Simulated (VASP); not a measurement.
All values below come from r2SCAN meta-GGA, VASP's PBE PAW potentials (set 64) (plane waves; VASP).

VASP ran on this input.

File KPOINTS_OPT:
```
k-points along high-symmetry lines
6
Line-mode
Reciprocal
  0.000000   0.000000   0.000000 ! GAMMA
  0.000000   0.500000   0.000000 ! M

  0.000000   0.500000   0.000000 ! M
 -0.333333   0.666667   0.000000 ! K

 -0.333333   0.666667   0.000000 ! K
  0.000000   0.000000   0.000000 ! GAMMA

  0.000000   0.000000   0.000000 ! GAMMA
  0.000000   0.000000   0.500000 ! A

  0.000000   0.000000   0.500000 ! A
  0.000000   0.500000   0.500000 ! L

  0.000000   0.500000   0.500000 ! L
 -0.333333   0.666667   0.500000 ! H

 -0.333333   0.666667   0.500000 ! H
  0.000000   0.000000   0.500000 ! A

  0.000000   0.500000   0.500000 ! L
  0.000000   0.500000   0.000000 ! M

 -0.333333   0.666667   0.500000 ! H
 -0.333333   0.666667   0.000000 ! K
```

File KPOINTS:
```
Automatic mesh
0
Gamma
8 8 2
0 0 0
```

**INCAR**
```
! general
SYSTEM =MoTe2
PREC   =Accurate
ENCUT  =520   ! plane-wave cut-off (eV)
LREAL  =.False.   ! projection in real space or not
LASPH  =.True.   ! aspherical one-centre terms

! electronic loop
EDIFF  =1E-7   ! SCF stop (eV)
NELM   =100
ALGO   =Normal   ! blocked Davidson
LMAXMIX=4   ! l cut-off of mixed one-centre charges
LMIXTAU=.True.

! smearing
ISMEAR =-5   ! tetrahedra, Bloechl

! functional
METAGGA=R2SCAN

! ions
ISIF   =2

! output
LWAVE  =.False.
LCHARG =.False.
LORBIT =11
NEDOS  =601   ! DOS grid

! other
LEFG   =.True.
```

### POSCAR
```
MoTe2
1
    1.7821119566    -3.0867080171     0.0000000000
    1.7821119566     3.0867080171    -0.0000000000
   -0.0000000000     0.0000000000    14.7977435942
Te Mo
4 2
Direct
  0.3333330000   0.6666670000   0.8710690551
  0.6666670000   0.3333330000   0.3710690551
  0.6666670000   0.3333330000   0.1289309449
  0.3333330000   0.6666670000   0.6289309449
  0.3333330000   0.6666670000   0.2500000000
  0.6666670000   0.3333330000   0.7500000000
```

POTCAR, in this order: Te Mo_sv (PBE.64 set). Program: vasp_std.

What VASP printed:

File OSZICAR:
```
       N       E                     dE             d eps       ncg     rms          rms(c)
DAV:   1     0.285529251742E+03    0.28553E+03   -0.27785E+04  1464   0.153E+03
DAV:   2    -0.146139637256E+03   -0.43167E+03   -0.42402E+03  1545   0.352E+02
DAV:   3    -0.170823252363E+03   -0.24684E+02   -0.24455E+02  1534   0.708E+01
DAV:   4    -0.171552108607E+03   -0.72886E+00   -0.72559E+00  1566   0.117E+01
DAV:   5    -0.171573584867E+03   -0.21476E-01   -0.21464E-01  1644   0.205E+00    0.235E+01
DAV:   6    -0.164202675330E+03    0.73709E+01   -0.99003E+00  1444   0.234E+01    0.855E+00
DAV:   7    -0.160482536768E+03    0.37201E+01   -0.43093E+00  1518   0.932E+00    0.473E+00
DAV:   8    -0.158949936544E+03    0.15326E+01   -0.22807E+00  1533   0.757E+00    0.423E+00
DAV:   9    -0.157790711422E+03    0.11592E+01   -0.24981E-01  1408   0.324E+00    0.195E+00
DAV:  10    -0.156974973459E+03    0.81574E+00   -0.43675E-01  1655   0.452E+00    0.546E-01
DAV:  11    -0.156154577585E+03    0.82040E+00   -0.10815E-01  1324   0.226E+00    0.542E-01
DAV:  12    -0.156083550738E+03    0.71027E-01   -0.31227E-03  1514   0.390E-01    0.296E-01
DAV:  13    -0.155507383901E+03    0.57617E+00   -0.16080E-01  1331   0.234E+00    0.190E-01
DAV:  14    -0.155488309278E+03    0.19075E-01   -0.26253E-03  1614   0.244E-01    0.229E-01
DAV:  15    -0.155374011768E+03    0.11430E+00   -0.28868E-02  1247   0.102E+00    0.304E-01
DAV:  16    -0.155564936307E+03   -0.19092E+00   -0.16600E-01  1248   0.242E+00    0.475E-01
DAV:  17    -0.155533901461E+03    0.31035E-01   -0.58508E-03  1420   0.491E-01    0.320E-01
DAV:  18    -0.155590443903E+03   -0.56542E-01   -0.65341E-03  1254   0.526E-01    0.430E-01
DAV:  19    -0.155605173531E+03   -0.14730E-01   -0.99050E-04  1479   0.201E-01    0.418E-01
DAV:  20    -0.155569928860E+03    0.35245E-01   -0.97830E-03  1323   0.603E-01    0.383E-01
DAV:  21    -0.155624331863E+03   -0.54403E-01   -0.24462E-02  1362   0.723E-01    0.474E-01
DAV:  22    -0.155651780934E+03   -0.27449E-01   -0.80050E-03  1455   0.563E-01    0.443E-01
DAV:  23    -0.155650049627E+03    0.17313E-02   -0.54866E-04  1408   0.155E-01    0.411E-01
DAV:  24    -0.155666859318E+03   -0.16810E-01   -0.81258E-03  1247   0.597E-01    0.528E-01
DAV:  25    -0.155665409937E+03    0.14494E-02   -0.23742E-03  1523   0.268E-01    0.468E-01
DAV:  26    -0.155665802814E+03   -0.39288E-03   -0.47620E-04  1622   0.972E-02    0.409E-01
DAV:  27    -0.155665515185E+03    0.28763E-03   -0.11305E-03  1633   0.138E-01    0.370E-01
DAV:  28    -0.155665768159E+03   -0.25297E-03   -0.36734E-04  1402   0.990E-02    0.189E-01
DAV:  29    -0.155665715770E+03    0.52389E-04   -0.22163E-04  1373   0.633E-02    0.147E-01
DAV:  30    -0.155665668970E+03    0.46800E-04   -0.59349E-05  1373   0.433E-02    0.132E-01
DAV:  31    -0.155665662877E+03    0.60935E-05   -0.20447E-05  1387   0.219E-02    0.147E-01
DAV:  32    -0.155665682951E+03   -0.20074E-04   -0.49296E-05  1380   0.292E-02    0.162E-01
DAV:  33    -0.155665803099E+03   -0.12015E-03   -0.49741E-05  1373   0.534E-02    0.948E-02
DAV:  34    -0.155665829348E+03   -0.26249E-04   -0.28369E-05  1342   0.381E-02    0.618E-02
DAV:  35    -0.155665836591E+03   -0.72424E-05   -0.48434E-06  1226   0.157E-02    0.511E-02
DAV:  36    -0.155665826087E+03    0.10504E-04   -0.27886E-05  1227   0.278E-02    0.328E-02
DAV:  37    -0.155665822530E+03    0.35569E-05   -0.14705E-05  1395   0.193E-02    0.244E-02
DAV:  38    -0.155665820476E+03    0.20537E-05   -0.11213E-05  1417   0.140E-02    0.149E-02
DAV:  39    -0.155665820571E+03   -0.95086E-07   -0.17520E-06  1477   0.596E-03    0.901E-03
DAV:  40    -0.155665820505E+03    0.66247E-07   -0.14422E-07   892   0.236E-03
   1 F= -.15566582E+03 E0= -.15566582E+03  d E =0.000000E+00
       N       E                     dE             ncg
       N       E                     dE             ncg
       N       E                     dE             ncg
```

**OUTCAR**
```
------------------------ aborting loop because EDIFF is reached ----------------------------------------
  FORCE on cell =-STRESS in cart. coord.  units (eV):
  Direction    XX          YY          ZZ          XY          YZ          ZX
  --------------------------------------------------------------------------------------
  Total       -0.0423687     -0.0423687     -0.1194311      0.0000000      0.0000000      0.0000000
  in kB       -0.4169652     -0.4169651     -1.1753627      0.0000000      0.0000000      0.0000000
  external PRESSURE =      -0.6697644 kB  Pullay stress =       0.0000000 kB
  volume of cell :      162.80
      direct lattice vectors                 reciprocal lattice vectors
     1.782111957 -3.086708017  0.000000000     0.280565987 -0.161984871  0.000000000
     1.782111957  3.086708017  0.000000000     0.280565987  0.161984871  0.000000000
     0.000000000  0.000000000 14.797743594     0.000000000  0.000000000  0.067577870
 POSITION                                       TOTAL-FORCE (eV/Angst)
 -----------------------------------------------------------------------------------
      1.78211      1.02890     12.88986        -0.000000      0.000000     -0.002737
      1.78211     -1.02890      5.49098        -0.000000     -0.000000     -0.002737
      1.78211     -1.02890      1.90789        -0.000000     -0.000000      0.002737
      1.78211      1.02890      9.30676        -0.000000      0.000000      0.002737
      1.78211      1.02890      3.69944         0.000000     -0.000000      0.000000
      1.78211     -1.02890     11.09831        -0.000000      0.000000      0.000000
 -----------------------------------------------------------------------------------
    total drift:                                0.000000      0.001649     -0.000023
  FREE ENERGIE OF THE ION-ELECTRON SYSTEM (eV)
  ---------------------------------------------------
  free  energy   TOTEN  =      -155.6658205052 eV

  energy  without entropy=     -155.6658205052  energy(sigma->0) =     -155.66582051

 total charge

# of ion       s       p       d       tot
------------------------------------------
    1        1.391   2.014   0.062   3.466
    2        1.391   2.014   0.062   3.466
    3        1.391   2.014   0.062   3.466
    4        1.391   2.014   0.062   3.466
    5        2.246   6.145   3.935  12.326
    6        2.246   6.145   3.935  12.326
--------------------------------------------------
tot         10.054  20.344   8.115  38.514

 Electric field gradients after diagonalization (V/A^2)
 (convention: |V_zz| > |V_xx| > |V_yy|)
----------------------------------------------------------------------
 ion       V_xx      V_yy      V_zz     asymmetry (V_yy - V_xx)/ V_zz
----------------------------------------------------------------------
   1      99.152    99.152  -198.304       0.000
   2      99.152    99.152  -198.304       0.000
   3      99.152    99.152  -198.304       0.000
   4      99.152    99.152  -198.304       0.000
   5      39.011    39.005   -78.017       0.000
   6      39.011    39.005   -78.017       0.000
```
(Selected blocks of OUTCAR.)

**OUTCAR**
```
 val. band max:        6.8907263575   @ k =   0.0000   0.0000   0.0000

 cond. band min:       8.0306285697   @ k =   0.2500   0.1250   0.0000


 Fermi energy:         6.9579998738

 k-point     1 :       0.0000    0.0000    0.0000
  band No.  band energies     occupation
      1     -55.7996      2.00000
      2     -55.7996      2.00000
      3     -29.2171      2.00000
      4     -29.2171      2.00000
      5     -29.1296      2.00000
      6     -29.1296      2.00000
      7     -29.1296      2.00000
      8     -29.1296      2.00000
      9      -6.3266      2.00000
     10      -6.1821      2.00000
     11      -5.3230      2.00000
     12      -5.0819      2.00000
     13       1.2574      2.00000
     14       2.0634      2.00000
     15       4.2481      2.00000
     16       5.0114      2.00000
     17       5.0114      2.00000
     18       5.0187      2.00000
     19       5.0187      2.00000
     20       5.8204      2.00000
     21       5.8204      2.00000
     22       5.8363      2.00000
     23       5.8364      2.00000
     24       6.1257      2.00000
     25       6.1561      2.00000
     26       6.8907      2.00000
     27       9.9582      0.00000
     28       9.9582      0.00000
     29      10.0177      0.00000
     30      10.0178      0.00000
     31      10.2383      0.00000

 k-point     2 :       0.1250    0.0000    0.0000
  band No.  band energies     occupation
      1     -55.7982      2.00000
      2     -55.7982      2.00000
      3     -29.2130      2.00000
      4     -29.2130      2.00000
      5     -29.1479      2.00000
      6     -29.1479      2.00000
      7     -29.1338      2.00000
      8     -29.1338      2.00000
      9      -6.1072      2.00000
     10      -5.9643      2.00000
     11      -5.1690      2.00000
     12      -4.9385      2.00000
     13       1.4935      2.00000
     14       2.2886      2.00000
     15       4.0650      2.00000
     16       4.5411      2.00000
     17       4.5608      2.00000
...
```

Unless said otherwise, spin-orbit coupling is left out, though it shifts the bands of the heavy elements here.

The compound is MoTe2 in the 2H layered structure. It was relaxed first, which changed the volume by +9 % from the starting cell, mostly along c: no dispersion correction was used, so the layers sit too far apart.

The band edges printed above are those of the 8 × 8 × 2 mesh, which misses K. With the high-symmetry lines included, both edges lie at K and the gap is direct, 1.07 eV. That holds for this cell only: real bulk 2H-MoTe2 has an indirect gap. The valence band at Γ lies only a few meV below that at K here, and layers closer together would push it up.
